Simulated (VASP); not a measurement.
A convergence study with VASP on KNbO$_{3}$ (space group no. 221 when undisturbed): a few settings are varied, all else stays as given below, so the limit is that of these other settings. One atom is moved off its site, so that forces are finite.

```
CELL_PARAMETERS angstrom
      3.99990     0.00000     0.00000
      0.00000     3.99990     0.00000
      0.00000     0.00000     3.99990
ATOMIC_POSITIONS crystal
  K  0.00000 0.00000 0.01250
  Nb 0.50000 0.50000 0.50000
  O  0.50000 0.00000 0.50000
  O  0.00000 0.50000 0.50000
  O  0.50000 0.50000 0.00000
```

All values below come from PBEsol GGA, VASP's PBE PAW potentials (set 64) (plane waves; VASP). The last row used: 400 eV cut-off, 6×6×6 Γ-centred mesh, Fermi-Dirac smearing of 0.010 eV, potentials K_sv Nb_sv O.

Gaps are read on the run's mesh, which can miss a band edge.

```tsv
setting	E (eV/atom)	pressure (GPa)	largest force (eV/Å)	gap on the mesh (eV)	irreducible k-points
EDIFF = 1E-01	-8.1488	-4.68	0.182	1.308	40
EDIFF = 1E-02	-8.1477	…	…	…	40
EDIFF = 1E-03	-8.1477	-6.82	0.182	1.486	40
EDIFF = 1E-04	-8.1477	-6.78	0.183	1.486	40
EDIFF = 1E-05	-8.1477	…	0.183	1.486	40
EDIFF = 1E-06	-8.1477	-6.77	0.183	1.486	40
EDIFF = 1E-07	-8.1477	-6.77	0.183	1.486	40
EDIFF = 1E-08	-8.1477	-6.77	0.183	1.486	40
EDIFF = 1E-10	-8.1477	-6.77	0.183	1.486	40
EDIFF = 1E-12	-8.1477	-6.77	0.183	1.486	40
```

Q: Complete the blanks.

A: 
- EDIFF = 1E-02, pressure (GPa): -6.97
- EDIFF = 1E-02, largest force (eV/Å): 0.181
- EDIFF = 1E-02, gap on the mesh (eV): 1.473
- EDIFF = 1E-05, pressure (GPa): -6.79

Left out are rungs that failed or repeat a setting and relaxations that didn't move; long series are thinned to 24 rows.

The structure is a typed KNbO3 crystal (space group no. 221). The cell was not relaxed at this level, it is distorted from the ideal structure.
